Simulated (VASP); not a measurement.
# A VASP 6.6.1 relaxation on NiSe$_{2}$

INCAR

```
LCHARG = .FALSE.
ISMEAR = -1
EDIFF = 1E-7
PREC = Accurate
LREAL = .FALSE.
EDIFFG = -5E-3
LASPH = .TRUE.
LWAVE = .FALSE.
IBRION = 2
NELM = 120
NSW = 40
ENCUT = 600
SIGMA = 0.02
ISIF = 3
GGA = PE
ISYM = -1
NBANDS = 18
```

KPOINTS

```
KPOINTS created by Atomic Simulation Environment
0
Gamma
4 4 4
0 0 0
```

POSCAR

```
Ni Se
 1.0000000000000000
     0.0000000000000000    3.0464115123000002    3.0464115123000002
     3.0464115123000002    0.0000000000000000    3.0464115123000002
     3.0464115123000002    3.0464115123000002    0.0000000000000000
 Ni  Se
   1   2
Cartesian
  0.0000000000000000  0.0000000000000000  0.0000000000000000
  1.5232057561500001  1.5232057561500001  1.5232057561500001
  4.5696172684500000  4.5696172684500000  4.5696172684500000
```

The recommended PBE PAW datasets give the neutral cell 22 valence electrons.

Command

```
mpirun -np 1 vasp_std
```

OSZICAR

```
N       E                     dE             d eps       ncg     rms          rms(c)
DAV:   1     0.134200737561E+03    0.13420E+03   -0.10559E+04  2304   0.134E+03
DAV:   2    -0.139734688997E+01   -0.13560E+03   -0.12876E+03  2536   0.265E+02
DAV:   3    -0.130819812537E+02   -0.11685E+02   -0.11285E+02  2832   0.807E+01
DAV:   4    -0.133715102930E+02   -0.28953E+00   -0.28641E+00  2832   0.117E+01
DAV:   5    -0.133761535608E+02   -0.46433E-02   -0.46418E-02  3052   0.161E+00    0.134E+01
DAV:   6    -0.203706587442E+02   -0.69945E+01   -0.35463E+01  2472   0.113E+02    0.267E+01
DAV:   7    -0.126846154439E+02    0.76860E+01   -0.10194E+01  2720   0.717E+01    0.752E+00
DAV:   8    -0.123440451590E+02    0.34057E+00   -0.37024E+00  2594   0.286E+01    0.478E+00
DAV:   9    -0.122691172174E+02    0.74928E-01   -0.10263E+00  2740   0.158E+01    0.280E+00
DAV:  10    -0.122201676068E+02    0.48950E-01   -0.93128E-02  2922   0.478E+00    0.619E-01
...
DAV:   6    -0.122246790137E+02   -0.10706E-06   -0.10140E-06  2918   0.139E-02    0.395E-03
DAV:   7    -0.122246790142E+02   -0.46134E-09   -0.31301E-07  1500   0.868E-03
   4 F= -.12224679E+02 E0= -.12216014E+02  d E =-.643033E-02
       N       E                     dE             d eps       ncg     rms          rms(c)
DAV:   1    -0.122246816290E+02   -0.26153E-05   -0.12555E-05  2436   0.467E-02    0.171E-02
DAV:   2    -0.122247199914E+02   -0.38362E-04   -0.11103E-04  2456   0.167E-01    0.832E-02
DAV:   3    -0.122246801813E+02    0.39810E-04   -0.79728E-05  2454   0.144E-01    0.264E-03
DAV:   4    -0.122246800638E+02    0.11751E-06   -0.90850E-07  2360   0.661E-03    0.119E-03
DAV:   5    -0.122246800671E+02   -0.32594E-08   -0.16817E-08  1188   0.171E-03
   5 F= -.12224680E+02 E0= -.12216010E+02  d E =-.105291E-05
```

From OUTCAR

```
k-points           NKPTS =     64   k-points in BZ     NKDIM =     64   number of bands    NBANDS=     18

   NELECT =      22.0000    total number of electrons

   dimension x,y,z NGX =    36 NGY =   36 NGZ =   36
   dimension x,y,z NGXF=    72 NGYF=   72 NGZF=   72

  energy-cutoff  :      600.00
  volume of cell :       55.41
      direct lattice vectors                 reciprocal lattice vectors
     0.000001836  3.025932217  3.025932264    -0.165238450  0.165238385  0.165238382
     3.025932859  0.000001134  3.025932968     0.165238350 -0.165238408  0.165238305
     3.025932851  3.025932916  0.000001137     0.165238350  0.165238308 -0.165238406

 k-points in reciprocal lattice and weights: KPOINTS created by Atomic Simulation Env
   0.00000000  0.00000000  0.00000000       0.016
   0.25000000  0.00000000  0.00000000       0.016
   0.50000000  0.00000000  0.00000000       0.016
  -0.25000000  0.00000000  0.00000000       0.016
   0.00000000  0.25000000  0.00000000       0.016
   0.25000000  0.25000000  0.00000000       0.016
   0.50000000  0.25000000  0.00000000       0.016
  -0.25000000  0.25000000  0.00000000       0.016
   ...

 E-fermi :   6.0033

 k-point     1 :       0.0000    0.0000    0.0000
  band No.  band energies     occupation
      1      -9.7734      2.00000
      2      -5.1586      2.00000
      3       1.0339      2.00000
      4       1.0339      2.00000
      5       1.0339      2.00000
      6       3.9891      2.00000
      7       3.9891      2.00000
      8       5.6529      2.00000
      9       5.6529      2.00000
     10       5.6530      2.00000
     11       5.8096      1.99988
     12       5.8096      1.99988
     13       5.8096      1.99988
     14       9.6875      0.00000
     15       9.6875      0.00000
     16       9.6875      0.00000
     17       9.8454      0.00000
     18      13.2702      0.00000

 k-point     2 :       0.2500    0.0000    0.0000
  band No.  band energies     occupation
      1      -9.2326      2.00000
      2      -6.0689      2.00000
      3       1.3190      2.00000
      4       1.3190      2.00000
      5       1.8344      2.00000
      6       3.4004      2.00000
      7       3.5547      2.00000
      8       3.5547      2.00000
      9       4.6217      2.00000
     10       4.6217      2.00000
     11       5.3792      2.00000
     12       6.0091      0.85723
     13       6.0091      0.85720
     14      10.2990      0.00000
     15      11.1428      0.00000
     16      11.1428      0.00000
     17      12.9049      0.00000
     18      15.2286      0.00000

 k-point     3 :       0.5000    0.0000    0.0000
  band No.  band energies     occupation
      1      -7.8625      2.00000
      2      -7.7306      2.00000
      3       1.8496      2.00000
      4       1.8496      2.00000
      5       1.8796      2.00000
      6       2.8220      2.00000
      7       2.8220      2.00000
      8       3.0631      2.00000
      9       4.0615      2.00000
     10       4.0615      2.00000
     11       4.6433      2.00000
     12       6.0001      1.08165
     13       6.0001      1.08160
     14      12.0830      0.00000
     15      13.4889      0.00000
     16      13.7778      0.00000
     17      13.7778      0.00000
     18      15.9652      0.00000

 ...

  Total       -0.0141922     -0.0141929     -0.0141923      0.0000132      0.0000094      0.0000131
  in kB       -0.4103474     -0.4103686     -0.4103514      0.0003803      0.0002726      0.0003787
  external PRESSURE =      -0.4103558 kB  Pullay stress =       0.0000000 kB

 POSITION                                       TOTAL-FORCE (eV/Angst)
 -----------------------------------------------------------------------------------
      6.05187      3.02593      3.02593        -0.000000     -0.000000     -0.000000
      1.51297      1.51297      1.51297         0.000001      0.000005      0.000003
      4.53890      4.53890      4.53890        -0.000001     -0.000004     -0.000003
 -----------------------------------------------------------------------------------
    total drift:                                0.000000     -0.000000      0.000000

  FREE ENERGIE OF THE ION-ELECTRON SYSTEM (eV)
  ---------------------------------------------------
  free  energy   TOTEN  =       -12.2246800671 eV

  energy  without entropy=      -12.2073404353  energy(sigma->0) =      -12.21601025
```

```
ionic step  ΔE (meV/atom)  volume (Å³)  largest force (eV/Å)  pressure (GPa)  electronic steps
         1            0.0        56.55                 0.000           -1.68                18
         2           -1.8        54.94                 0.000            0.70                12
         3           -2.1        55.37                 0.000            0.07                 9
         4           -2.1        55.42                 0.000           -0.08                 7
         5           -2.1        55.41                 0.000           -0.04                 5
```

It converged. Results: relaxed cell vector lengths 4.279, 4.279, 4.279 Å; relaxed cell volume 55.41 Å³.

These settings aren't sound, so the numbers aren't properties of the crystal.

On sound settings the PBE relaxation ends at 54.95 Å³.

The run took about 5.1 min on one core of a shared host (Intel Xeon Platinum 8488C) and held 0.26 GiB at most.
